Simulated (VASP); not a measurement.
Crystal: Ca2TaO4.

```
Ca Ta O
1.0
     0.00000    3.82503    3.82503
     3.82503    0.00000    3.82503
     3.82503    3.82503    0.00000
Ca Ta O
2 1 4
Direct
  0.50000 0.50000 0.50000
  0.75000 0.75000 0.75000
  0.00000 0.00000 0.00000
  0.32119 0.03642 0.32119
  0.32119 0.32119 0.32119
  0.03642 0.32119 0.32119
  0.32119 0.32119 0.03642
```

The cell was built by a generator and needn't be a form met in nature.

```yaml
Program: VASP 6.6.1
Task: relaxation of cell and atoms
Functional: PBE
Potentials_or_basis: VASP PAW PBE potentials, release 64 (Ca_sv, Ta_pv, O)
Cutoff: 520 eV
k_mesh: 3 × 3 × 3
Occupations: gaussian, width 0.15 eV
Spin: no spin polarisation
```

At the start: pressure 27.2 GPa; volume 15.99 Å³/atom.

Problem. How do energy, volume and symmetry change on relaxing?

Solution. Over 10 steps the energy falls by 1405.8 meV/atom and the volume is 16.81 Å³/atom (+5.2 %); space group F-43m (No. 216, to 0.05 Å).

The path:
```csv
step,energy change (eV),largest force (eV/Å),pressure (GPa),volume (Å³)
1,0.0000,17.2139,27.23,111.93
2,25.1112,3.6259,4.26,161.98
3,-4.7758,5.8954,2.02,154.33
4,-7.7550,3.4167,-2.32,143.97
5,-9.6141,0.5969,-5.79,128.94
6,-9.6156,0.5022,-5.57,129.30
7,-9.8264,0.3884,-1.11,119.43
8,-9.8252,0.4250,-0.37,118.84
9,-9.8261,0.3847,-0.44,119.16
10,-9.8406,0.0736,0.07,117.70
```

Final structure:
```cif
data_structure
_symmetry_space_group_name_H-M 'P 1'
_symmetry_Int_Tables_number 1
_cell_length_a 5.5008
_cell_length_b 5.5008
_cell_length_c 5.5008
_cell_angle_alpha 60.000
_cell_angle_beta 60.000
_cell_angle_gamma 60.000
_cell_volume 117.70
loop_
_atom_site_label
_atom_site_type_symbol
_atom_site_fract_x
_atom_site_fract_y
_atom_site_fract_z
_atom_site_occupancy
Ca1 Ca 0.50000 0.50000 0.50000 1
Ca2 Ca 0.75000 0.75000 0.75000 1
Ta1 Ta 0.00000 0.00000 0.00000 1
O1 O 0.34947 0.95158 0.34947 1
O2 O 0.34947 0.34947 0.34947 1
O3 O 0.95158 0.34947 0.34947 1
O4 O 0.34947 0.34947 0.95158 1
```

Caveat: the k mesh is coarse (spacing up to 0.47 Å⁻¹), so the values aren't converged; an odd number of electrons without spin polarisation forces a metal; a magnetic or distorted state may lie lower.

The PBE cell relaxation behind this (7 atoms in its input) needed 2.6 min on one MPI rank of Intel Xeon Platinum 8559C (Emerald Rapids). The command was `mpirun -np 1 vasp_std > vasp.out`. The host was shared, so the time is rough.
